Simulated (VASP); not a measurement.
Consider the following.

```yaml
crystal:
  lattice:
    - [1.60520, -2.78029, 0.00000]
    - [1.60520, 2.78029, 0.00000]
    - [0.00000, 0.00000, 5.11355]
  atoms:
    - { symbol: Mg, position: [0.33333, 0.66667, 0.25000] }
    - { symbol: Mg, position: [0.63070, 0.36930, 0.75000] }
```

These are PBE GGA, VASP's PBE PAW potentials (set 64) (plane waves; VASP) values and carry that method's errors. Numerical set-up: 480 eV cut-off, 12×12×8 Γ-centred mesh, first-order Methfessel-Paxton smearing of 0.10 eV, potentials Mg.

Question: Estimate the energy per atom (σ→0), largest force, band gap (on the k-mesh) with the smallest direct gap where there is one.

Answer: 
```yaml
band gap (on the k-mesh): none (metal, semimetal or under 0.01 eV)
energy per atom (σ→0): -1.497 eV/atom
largest_force: 0.181 eV/Å
```

Total energies compare only between runs with the same potentials, cut-off and functional.

The compound is Mg in the hcp structure. This cell was strained or had an atom moved on purpose.
